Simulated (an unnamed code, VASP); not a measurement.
# SnPtSeS3 (1T-PtSSe under 1T-SnS2, AA): VASP beside the unnamed code, part 2 of 2

One calculation is typed for both programs; each brings its own data sets. How far apart do they land? Of the first pair: The structure shown is the start of the unnamed-code relaxation below; VASP solves that cell, so the two are compared at the walk's first step.

VASP 6.6.1 and the unnamed code.

So far: Starting point; the unnamed code: relaxation, LDA; VASP: single point, LDA, start cell, pair 1.

## 3. VASP: single point, LDA, start cell, pair 1 (continued)

Level of this step: LDA; plane waves and PAW (Se, Pt, S, Sn_d) (VASP).

Numbers of over 12 decimals in the logs are rounded to 6 here.

Parts of OUTCAR (step 3):

```text
ion  position               nearest neighbor table
   1  0.667  0.333  0.423-   2 2.45   2 2.45   2 2.45
   2  0.000  0.000  0.450-   3 2.31   3 2.31   3 2.31   1 2.45   1 2.45   1 2.45
   3  0.333  0.667  0.470-   2 2.31   2 2.31   2 2.31
   4  0.667  0.333  0.537-   6 2.31   6 2.31   6 2.31
   5  0.333  0.667  0.577-   6 2.31   6 2.31   6 2.31
   6  0.000  0.000  0.557-   5 2.31   4 2.31   5 2.31   4 2.31   5 2.31   4 2.31

  LATTYP: Found a hexagonal cell.
 ALAT       =     3.6800000000
 C/A-ratio  =    12.1841233696

 Subroutine GETGRP returns: Found  6 space group operations
 (whereof  6 operations were pure point group operations)

The static configuration has the point symmetry C_3v.

 Found     19 irreducible k-points:

   k-points           NKPTS =     19   k-points in BZ     NKDIM =     19   number of bands    NBANDS=     30

   dimension x,y,z NGX =    24 NGY =   24 NGZ =  294
   dimension x,y,z NGXF=    48 NGYF=   48 NGZF=  588

   ENCUT  =  400.0 eV  29.40 Ry    5.42 a.u.   6.00  6.00 73.12*2*pi/ulx,y,z

   NELECT =      48.0000    total number of electrons

 k-points in reciprocal lattice and weights: Automatic mesh
   0.00000000  0.00000000  0.00000000       0.007
   0.08333333  0.00000000  0.00000000       0.042
   0.16666667 -0.00000000  0.00000000       0.042
   0.25000000  0.00000000  0.00000000       0.042
   0.33333333 -0.00000000  0.00000000       0.042
   0.41666667 -0.00000000  0.00000000       0.042
   0.50000000  0.00000000  0.00000000       0.021
   0.08333333  0.08333333  0.00000000       0.042
   0.16666667  0.08333333  0.00000000       0.083
[...]
0.33333333  0.25000000  0.00000000       0.083
   0.33333333  0.33333333  0.00000000       0.014

 dipolmoment           0.000000      0.000000      0.029741 electrons x Angstroem

 average (electrostatic) potential at core
       1 -67.6457       2 -77.8852       3 -95.2416       4 -94.5421       5 -94.5256
       6-109.7539

 E-fermi :  -2.3159

 k-point     1 :       0.0000    0.0000    0.0000
  band No.  band energies     occupation
    ...
     20      -4.7935      2.00000
     21      -4.4347      2.00000
     22      -3.7761      2.00000
     23      -3.7761      2.00000
     24      -3.5188      2.00000
     25      -1.5184      0.00000
     26       0.0464      0.00000
     27       0.0464      0.00000
     28       0.2797      0.00000
     29       1.2912      0.00000
    ...

 k-point     2 :       0.0833    0.0000    0.0000
  band No.  band energies     occupation
    ...
     20      -4.6848      2.00000
     21      -4.2911      2.00000
     22      -3.9586      2.00000
     23      -3.7852      2.00000
     24      -3.1452      2.00000
     25      -1.0695      0.00000
     26      -0.4626      0.00000
     27      -0.1100      0.00000
     28       0.3520      0.00000
     29       1.1792      0.00000
    ...

 k-point     3 :       0.1667   -0.0000    0.0000
  band No.  band energies     occupation
    ...
     20      -4.3500      2.00000
     21      -3.9827      2.00000
     22      -3.9059      2.00000
     23      -3.7129      2.00000
     24      -2.9032      1.99998
     25      -1.3524      0.00000
     26      -0.5212      0.00000
     27      -0.3683      0.00000
     28       0.4629      0.00000
     29       1.6601      0.00000
    ...

  Total       20.2509295     20.2509233     13.5418204      0.0000000      0.0000000      0.0000000
  in kB       61.7002942     61.7002754     41.2590593      0.0000000      0.0000000      0.0000000
  external PRESSURE =      54.8865430 kB  Pullay stress =       0.0000000 kB

  energy-cutoff  :      400.00
  volume of cell :      525.86
      direct lattice vectors                 reciprocal lattice vectors
     3.680000000  0.000000000  0.000000000     0.271739130  0.156888684  0.000000000
    -1.840000000  3.186973000  0.000000000     0.000000000  0.313777368  0.000000000
     0.000000000  0.000000000 44.837574000     0.000000000  0.000000000  0.022302723

 POSITION                                       TOTAL-FORCE (eV/Angst)
 -----------------------------------------------------------------------------------
      1.84000      1.06232     18.95000        -0.000000     -0.000000     -0.887490
      0.00000      0.00000     20.17798         0.000000     -0.000000     -1.751825
     -0.00000      2.12465     21.07241         0.000000     -0.000000      2.760893
      1.84000      1.06232     24.07241         0.000000      0.000000     -5.886348
     -0.00000      2.12465     25.88757        -0.000000     -0.000000      5.815348
      0.00000      0.00000     24.97999         0.000000     -0.000000     -0.050579
 -----------------------------------------------------------------------------------
    total drift:                                0.000000     -0.000042     -0.000118

  FREE ENERGIE OF THE ION-ELECTRON SYSTEM (eV)
  ---------------------------------------------------
  free  energy   TOTEN  =       -28.8344935398 eV

  energy  without entropy=      -28.8344829794  energy(sigma->0) =      -28.83448826

 vacuum level on the upper side and lower side of the slab         2.921         2.462

 total charge
# of ion       s       p       d       tot
------------------------------------------
    1        1.490   2.285   0.072   3.847
    2        0.733   0.861   8.096   9.690
    3        1.350   2.311   0.000   3.661
    4        1.363   2.518   0.000   3.881
    5        1.361   2.525   0.000   3.887
    6        1.043   1.455  10.390  12.888
--------------------------------------------------
tot          7.340  11.956  18.558  37.854

[... 3 further parts left out ...]
```

## 4. Differences

Known differences besides the potentials themselves: the two LDA forms differ slightly; the unnamed code cuts the interaction across the vacuum, VASP repeats the sheet with a dipole correction (LDIPOL); the data sets hold 66 valence electrons in the unnamed code (on its default PAW (the set named soft_2) files) and 48 in VASP; the cutoff is 420 eV in the unnamed code and 400 eV in VASP; VASP's log shows a relativistic correction to its local exchange, the unnamed code's none. Total energies have different zeros and are not compared.

Forces (eV/Å; atoms numbered as in POSCAR):

| atom | unnamed code x, y, z | VASP x, y, z |
| --- | --- | --- |
| Se1 | 0.000, 0.000, -0.841 | 0.000, 0.000, -0.887 |
| Pt2 | 0.000, 0.000, -1.786 | 0.000, 0.000, -1.752 |
| S3 | 0.000, 0.000, 2.750 | 0.000, 0.000, 2.761 |
| S4 | 0.000, 0.000, -5.886 | 0.000, 0.000, -5.886 |
| S5 | 0.000, 0.000, 5.815 | 0.000, 0.000, 5.815 |
| Sn6 | 0.000, 0.000, -0.050 | 0.000, 0.000, -0.051 |

The forces differ by 14 meV/Å r.m.s., which is 0.7 % of the r.m.s. force of 2.108 eV/Å (both taken over all components). Where the cell holds vacuum, a pressure given here is an average over it and none of the material.

## 5. The unnamed code: relaxation, LDA

This run makes the geometry at which the two programs are then compared.

The structure compared here is the end of the unnamed-code relaxation.

This is the run of step 2 again, met here at its other cell.

## 6. VASP: single point, LDA, relaxed cell, pair 2

The same cell, functional (in two slightly different forms), mesh and smearing now go to VASP, with its own data sets.

The input, INCAR:

```
SYSTEM = SnPtSeS3
PREC = Accurate
ENCUT = 400
EDIFF = 1E-06
NELM = 120
ISMEAR = -1
SIGMA = 0.05
LREAL = .FALSE.
ALGO = Normal
GGA = CA
NBANDS = 30
LASPH = .TRUE.
LORBIT = 11
LWAVE = .FALSE.
LCHARG = .FALSE.
ISIF = 2
LDIPOL = .TRUE.
IDIPOL = 3
DIPOL = 0.5 0.5 0.502
LVHAR = .TRUE.
GGA_COMPAT = .FALSE.
EFERMI = MIDGAP
NELMDL = -8
KPAR = 2
```

The input, POSCAR:

```
SnPtSeS3
1.0
    3.6230335845      0.0000000000      0.0000000000
   -1.8115167922      3.1376391229      0.0000000000
    0.0000000000      0.0000000000     44.8375744900
Se Pt S Sn
1 1 3 1
Direct
    0.6666666667      0.3333333333      0.4172029088
    0.0000000000      0.0000000000      0.4464300515
    0.3333333333      0.6666666667      0.4723587950
    0.6666666667      0.3333333333      0.5265238940
    0.3333333333      0.6666666667      0.5920965120
    0.0000000000      0.0000000000      0.5593858715
```

The input, KPOINTS:

```
Automatic mesh
0
Gamma
12 12 1
0 0 0
```

PAW data sets: Se, Pt, S and Sn_d (LDA family, release 64).

Launch:

```console
mpirun -np 2 vasp_std
```

What it wrote:

```text
[... set-up lines as in an earlier step ...]
 entering main loop
       N       E                     dE             d eps       ncg     rms          rms(c)
DAV:   1     0.370251431866E+03    0.37025E+03   -0.16277E+04  1316   0.102E+03
DAV:   2     0.161625739981E+02   -0.35409E+03   -0.34303E+03  1598   0.238E+02
DAV:   3    -0.322534693287E+02   -0.48416E+02   -0.47560E+02  1410   0.107E+02
DAV:   4    -0.340960275075E+02   -0.18426E+01   -0.18196E+01  1556   0.248E+01
[...]
DAV:  24    -0.324586226338E+02   -0.35655E-05   -0.10525E-07   882   0.147E-03    0.748E-04
DAV:  25    -0.324586280164E+02   -0.53825E-05   -0.48413E-07   868   0.157E-03    0.651E-04
DAV:  26    -0.324586286529E+02   -0.63651E-06   -0.36271E-08   864   0.950E-04
   1 F= -.32458629E+02 E0= -.32458525E+02  d E =-.206356E-03
```

OUTCAR, selected parts (step 6):

```text
  Total        0.0316752      0.0316752      0.0444249      0.0000000     -0.0000000      0.0000000
  in kB        0.0995664      0.0995664      0.1396430      0.0000000     -0.0000000      0.0000000
  external PRESSURE =       0.1129253 kB  Pullay stress =       0.0000000 kB

 POSITION                                       TOTAL-FORCE (eV/Angst)
 -----------------------------------------------------------------------------------
      1.81152      1.04588     18.70637        -0.000000     -0.000000     -0.045403
      0.00000      0.00000     20.01684        -0.000000      0.000000      0.033504
     -0.00000      2.09176     21.17942        -0.000000      0.000000      0.005603
      1.81152      1.04588     23.60805        -0.000000      0.000000      0.004813
     -0.00000      2.09176     26.54817         0.000000     -0.000000      0.002402
      0.00000      0.00000     25.08151        -0.000000     -0.000000     -0.000919
 -----------------------------------------------------------------------------------
    total drift:                                0.000000     -0.000000      0.001391

  FREE ENERGIE OF THE ION-ELECTRON SYSTEM (eV)
  ---------------------------------------------------
  free  energy   TOTEN  =       -32.4586286529 eV

  energy  without entropy=      -32.4584222970  energy(sigma->0) =      -32.45852547

[... 1 part as in an earlier step ...]

[... 2 further parts left out ...]
[key lines of the parts left out:]
E-fermi :  -2.5063
```

## 7. Differences

What differs besides the data sets and the points named for the pairs above, as far as they apply: the data sets hold 66 valence electrons in the unnamed code (on its default PAW (the set named soft_2) files) and 48 in VASP. Total energies have different zeros and are not compared.

Compared:

| quantity | unnamed code | VASP | difference |
| --- | --- | --- | --- |
| gap on the k mesh (eV) | 0.541 | 0.559 | -0.018 |

The largest component of a force difference here is 45 meV/Å. A gap on the mesh is an upper bound, since the band edges may lie between its points; neither run holds spin-orbit coupling, which can move the band edges of a compound of Pt. Where the cell holds vacuum, a pressure given here is an average over it and none of the material.

## 8. Summary of results

```
r.m.s. force difference (single point, LDA, start cell, pair 1)   : 0.65 % of the r.m.s. force
r.m.s. force difference (single point, LDA, relaxed cell, pair 2) : 13 meV/Å
```

The r.m.s. force difference is 13 meV/Å (single point, LDA, relaxed cell, pair 2), beyond the 12 meV/Å picked in this series as the mark of a large difference. The data sets hold unlike numbers of valence electrons (66 in the unnamed code and 48 in VASP), so part of the differences may come from the potentials. What causes the difference of the single point, LDA, relaxed cell, pair 2 pair stays open here. Such differences can come from data sets, numerical settings and the points named under the comparisons, not from the functional's error against experiment.

[Lines on the potential files, build, host, timing and source positions are cut from VASP's logs without a mark.]

[Logs are printed without paths, hosts, clocks, repeated set-up lines and the standing remarks that a program may print on its own settings, such as how far it seeks lower states.]

[Hosts, paths, dates, database ids (printed as entryN), source tags and the programs' standing remarks are cut or masked in the printed files.]

[VASP runs that did not converge can be left out without a line of their own.]
